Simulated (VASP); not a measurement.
Output of a VASP run:

### OSZICAR
```
       N       E                     dE             d eps       ncg     rms          rms(c)
DAV:   1     0.149889927936E+03    0.14989E+03   -0.99725E+03  1456   0.155E+03
DAV:   2    -0.156634173126E+02   -0.16555E+03   -0.16059E+03  1561   0.422E+02
DAV:   3    -0.244591839601E+02   -0.87958E+01   -0.86652E+01  1656   0.956E+01
DAV:   4    -0.246356453851E+02   -0.17646E+00   -0.16220E+00  1656   0.122E+01
DAV:   5    -0.246374957848E+02   -0.18504E-02   -0.18503E-02  1640   0.124E+00    0.262E+01
DAV:   6    -0.206896599477E+02    0.39478E+01   -0.35474E+01  1823   0.724E+01    0.111E+01
DAV:   7    -0.194035207708E+02    0.12861E+01   -0.10890E+01  1710   0.396E+01    0.843E+00
DAV:   8    -0.192175441773E+02    0.18598E+00   -0.78276E-01  1553   0.128E+01    0.156E+00
DAV:   9    -0.192157592250E+02    0.17850E-02   -0.28247E-02  1561   0.188E+00    0.496E-01
DAV:  10    -0.192128412299E+02    0.29180E-02   -0.61253E-03  1930   0.113E+00    0.311E-01
DAV:  11    -0.192123886999E+02    0.45253E-03   -0.39411E-03  1486   0.874E-01    0.163E-01
DAV:  12    -0.192123133729E+02    0.75327E-04   -0.19633E-04  1456   0.212E-01    0.796E-02
DAV:  13    -0.192122948085E+02    0.18564E-04   -0.76353E-05  1511   0.121E-01    0.756E-03
DAV:  14    -0.192122949545E+02   -0.14605E-06   -0.11877E-06  1003   0.133E-02
   1 F= -.19212295E+02 E0= -.19212361E+02  d E =0.197502E-03
```

File OUTCAR:
```
------------------------ aborting loop because EDIFF is reached ----------------------------------------
  FORCE on cell =-STRESS in cart. coord.  units (eV):
  Direction    XX          YY          ZZ          XY          YZ          ZX
  --------------------------------------------------------------------------------------
  Total       -2.3375939     -2.3375939     -2.3375939      0.0000000      0.0000000     -0.0000000
  in kB     -198.9473242   -198.9473242   -198.9473242      0.0000000      0.0000000     -0.0000000
  external PRESSURE =    -198.9473242 kB  Pullay stress =       0.0000000 kB
  volume of cell :       18.83
      direct lattice vectors                 reciprocal lattice vectors
     0.000000000  2.111400000  2.111400000    -0.236809700  0.236809700  0.236809700
     2.111400000  0.000000000  2.111400000     0.236809700 -0.236809700  0.236809700
     2.111400000  2.111400000  0.000000000     0.236809700  0.236809700 -0.236809700
  FREE ENERGIE OF THE ION-ELECTRON SYSTEM (eV)
  ---------------------------------------------------
  free  energy   TOTEN  =       -19.2122949545 eV

  energy  without entropy=      -19.2124924568  energy(sigma->0) =      -19.21236079
```
(Selected blocks of OUTCAR.)

POSCAR:
```
VN
1
    0.0000000000     2.1114000000     2.1114000000
    2.1114000000     0.0000000000     2.1114000000
    2.1114000000     2.1114000000     0.0000000000
V N
1 1
Direct
  0.0000000000   0.0000000000   0.0000000000
  0.5000000000   0.5000000000   0.5000000000
```

Problem. Write an INCAR and KPOINTS that could have produced this output.

Solution. This is not unique; one that fits is the input of the run itself, PBE GGA, plane waves, VASP's PBE PAW potentials (set 64).

### INCAR
```
SYSTEM = VN
PREC = Accurate
ENCUT = 520
EDIFF = 1E-6
NELM = 100
ALGO = Normal
LREAL = .FALSE.
LASPH = .TRUE.
ISMEAR = 1
SIGMA = 0.1
GGA = PE
LMAXMIX = 4
LWAVE = .FALSE.
LCHARG = .FALSE.
ISIF = 2
```

File KPOINTS:
```
Automatic mesh
0
Gamma
11 11 11
0 0 0
```

POTCAR, in this order: V_sv N (PBE.64 set). Program: vasp_std.

The compound is VN in the rock salt structure, which distorts at low temperature. The cell was not relaxed at this level. The run is not spin-polarised, so no magnetic state was tried. VASP warned that the highest band is occupied, so more bands are needed.
